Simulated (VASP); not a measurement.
Output of a VASP run:

OUTCAR:
```
 ion  position               nearest neighbor table
   1  0.000  0.000  0.000-   2 2.73   3 2.73   4 2.73   3 2.73   4 2.73   2 2.73   3 2.73   3 2.73
                             2 2.73   4 2.73   4 2.73   2 2.73
   2  0.500  0.500  0.000-   1 2.73   3 2.73   4 2.73   3 2.73   4 2.73   1 2.73   4 2.73   4 2.73
                             1 2.73   3 2.73   3 2.73   1 2.73
   3  0.000  0.500  0.500-   1 2.73   2 2.73   4 2.73   1 2.73   2 2.73   1 2.73   4 2.73   1 2.73
                             2 2.73   4 2.73   2 2.73   4 2.73
   4  0.500  0.000  0.500-   1 2.73   2 2.73   3 2.73   1 2.73   2 2.73   2 2.73   3 2.73   2 2.73
                             1 2.73   3 2.73   1 2.73   3 2.73
  LATTYP: Found a simple cubic cell.
 ALAT       =     3.8645776743
 Subroutine PRICEL returns:
 Original cell was already a primitive cell.
 Subroutine GETGRP returns: Found 48 space group operations
The static configuration has the point symmetry O_h .
The dynamic configuration has the point symmetry O_h .
 Subroutine INISYM returns: Found 48 space group operations
 Subroutine IBZKPT returns following result:
 Found     35 irreducible k-points:

 Following reciprocal coordinates:
            Coordinates               Weight
  0.000000  0.000000  0.000000      1.000000
  0.125000  0.000000  0.000000      6.000000
  0.250000  0.000000  0.000000      6.000000
  0.375000  0.000000  0.000000      6.000000
  0.500000  0.000000  0.000000      3.000000
  0.125000  0.125000  0.000000     12.000000
  0.250000  0.125000  0.000000     24.000000
  0.375000  0.125000  0.000000     24.000000
  0.500000  0.125000  0.000000     12.000000
  0.250000  0.250000  0.000000     12.000000
  0.375000  0.250000  0.000000     24.000000
  0.500000  0.250000  0.000000     12.000000
  0.375000  0.375000  0.000000     12.000000
  0.500000  0.375000  0.000000     12.000000
  0.500000  0.500000  0.000000      3.000000
  0.125000  0.125000  0.125000      8.000000
  0.250000  0.125000  0.125000     24.000000
  0.375000  0.125000  0.125000     24.000000
  0.500000  0.125000  0.125000     12.000000
  0.250000  0.250000  0.125000     24.000000
  0.375000  0.250000  0.125000     48.000000
  0.500000  0.250000  0.125000     24.000000
  0.375000  0.375000  0.125000     24.000000
  0.500000  0.375000  0.125000     24.000000
  0.500000  0.500000  0.125000      6.000000
  0.250000  0.250000  0.250000      8.000000
  0.375000  0.250000  0.250000     24.000000
  0.500000  0.250000  0.250000     12.000000
  0.375000  0.375000  0.250000     24.000000
  0.500000  0.375000  0.250000     24.000000
  0.500000  0.500000  0.250000      6.000000
  0.375000  0.375000  0.375000      8.000000
  0.500000  0.375000  0.375000     12.000000
  0.500000  0.500000  0.375000      6.000000
  0.500000  0.500000  0.500000      1.000000
   k-points           NKPTS =     35   k-points in BZ     NKDIM =     35   number of bands    NBANDS=     24
   number of dos      NEDOS =    301   number of ions     NIONS =      4
   total plane-waves  NPLWV =  21952
   dimension x,y,z NGX =    28 NGY =   28 NGZ =   28
   dimension x,y,z NGXF=    56 NGYF=   56 NGZF=   56
   ions per type =               1   3
   PREC   = accura    normal or accurate (medium, high low for compatibility)
   ISTART =      0    job   : 0-new  1-cont  2-samecut
   ICHARG =      2    charge: 1-file 2-atom 10-const
   ISPIN  =      1    spin polarized calculation?
   LNONCOLLINEAR =      F non collinear calculations
   LSORBIT =      F    spin-orbit coupling
   INIWAV =      1    electr: 0-lowe 1-rand  2-diag
   ENCUT  =  480.0 eV  35.28 Ry    5.94 a.u.   6.90  6.90  6.90*2*pi/ulx,y,z
   NELM   =    100;   NELMIN=  2; NELMDL= -5     # of ELM steps
   EDIFF  = 0.1E-06   stopping-criterion for ELM
   LREAL  =      F    real-space projection
   NLSPLINE    = F    spline interpolate recip. space projectors
   LMAXMIX     =    6 max onsite mixed and CHGCAR
   VOSKOWN=      0    Vosko Wilk Nusair interpolation
   EDIFFG = -.1E-01   stopping-criterion for IOM
   NSW    =     40    number of steps for IOM
   NBLOCK =      1;   KBLOCK =     40    inner block; outer block
...
```

### OSZICAR
```
       N       E                     dE             d eps       ncg     rms          rms(c)
DAV:   1     0.444988578440E+03    0.44499E+03   -0.18632E+04  1680   0.162E+03
DAV:   2    -0.121192304710E+02   -0.45711E+03   -0.44948E+03  1680   0.551E+02
DAV:   3    -0.436504236451E+02   -0.31531E+02   -0.30793E+02  2552   0.130E+02
DAV:   4    -0.454808102255E+02   -0.18304E+01   -0.18178E+01  2760   0.341E+01
DAV:   5    -0.455411021242E+02   -0.60292E-01   -0.60242E-01  2552   0.565E+00    0.260E+01
DAV:   6    -0.433845837856E+02    0.21565E+01   -0.40963E+00  2320   0.201E+01    0.909E+00
DAV:   7    -0.429986728761E+02    0.38591E+00   -0.20484E+00  2960   0.113E+01    0.270E+00
DAV:   8    -0.429579353886E+02    0.40737E-01   -0.18478E-01  2688   0.369E+00    0.171E+00
DAV:   9    -0.429452103275E+02    0.12725E-01   -0.21130E-02  2312   0.133E+00    0.460E-01
DAV:  10    -0.429445906656E+02    0.61966E-03   -0.34689E-03  2824   0.464E-01    0.668E-02
DAV:  11    -0.429446123789E+02   -0.21713E-04   -0.90738E-05  2304   0.985E-02    0.368E-02
DAV:  12    -0.429446223829E+02   -0.10004E-04   -0.36617E-05  3208   0.426E-02    0.939E-03
DAV:  13    -0.429446217953E+02    0.58758E-06   -0.39584E-06  2512   0.178E-02    0.396E-03
DAV:  14    -0.429446212320E+02    0.56330E-06   -0.82567E-07  2320   0.763E-03    0.166E-03
DAV:  15    -0.429446211946E+02    0.37433E-07   -0.37724E-08  1432   0.227E-03
   1 F= -.41143406E+02 E0= -.41143073E+02  d E =-.411434E+02
```

### OUTCAR
```
------------------------ aborting loop because EDIFF is reached ----------------------------------------
  FORCE on cell =-STRESS in cart. coord.  units (eV):
  Direction    XX          YY          ZZ          XY          YZ          ZX
  --------------------------------------------------------------------------------------
  Total        1.7956470      1.7956470      1.7956470      0.0000000     -0.0000000      0.0000000
  in kB       49.8454388     49.8454388     49.8454388      0.0000000     -0.0000000      0.0000000
  external PRESSURE =      -0.1545612 kB  Pullay stress =      50.0000000 kB
  volume of cell :       57.72
      direct lattice vectors                 reciprocal lattice vectors
     3.864577674  0.000000000  0.000000000     0.258760487  0.000000000  0.000000000
     0.000000000  3.864577674  0.000000000     0.000000000  0.258760487  0.000000000
     0.000000000  0.000000000  3.864577674     0.000000000  0.000000000  0.258760487
  FREE ENERGIE OF THE ION-ELECTRON SYSTEM (eV)
  ---------------------------------------------------
  free  energy   TOTEN  =       -42.9446211946 eV

  energy  without entropy=      -42.9436208210  energy(sigma->0) =      -42.94428774
  enthalpy is  TOTEN    =       -41.1434062409 eV   P V=        1.8012149537

 reached required accuracy - stopping structural energy minimisation
```
(Selected blocks of OUTCAR.)

File POSCAR:
```
NbIr3
1
    3.8645776743    -0.0000000000    -0.0000000000
    0.0000000000     3.8645776743     0.0000000000
   -0.0000000000     0.0000000000     3.8645776743
Nb Ir
1 3
Direct
  0.0000000000   0.0000000000   0.0000000000
  0.5000000000   0.5000000000   0.0000000000
  0.0000000000   0.5000000000   0.5000000000
  0.5000000000   0.0000000000   0.5000000000
```

Q: Write an INCAR and KPOINTS that could have produced this output.

A: This is not unique; one that fits is the input of the run itself, PBEsol GGA, plane waves, VASP's PBE PAW potentials (set 64).

File KPOINTS:
```
Automatic mesh
0
Gamma
8 8 8
0 0 0
```

**INCAR**
```
EDIFF = 1E-7   # SCF stop (eV)
NSW = 40
SIGMA = 0.1
ENCUT = 480   # plane-wave cut-off (eV)
LMAXMIX = 6
ALGO = Normal   # blocked Davidson
IBRION = 2   # conjugate gradients
PREC = Accurate
LWAVE = F
NELM = 100   # most electronic steps
LASPH = T
LCHARG = F
GGA = PS   # PBEsol
ISMEAR = 1
SYSTEM = NbIr3
LREAL = F   # projection in real space or not
PSTRESS = 50   # kbar
EDIFFG = -0.01   # ionic stop
ISIF = 3   # ions, shape and volume
```

POTCAR, in this order: Nb_sv Ir (PBE.64 set). Program: vasp_std.

The structure comes from a computed database's NbIr3 entry (Pm-3m); how it stands against other phases isn't given here. It was relaxed first under an external pressure of 5 GPa.
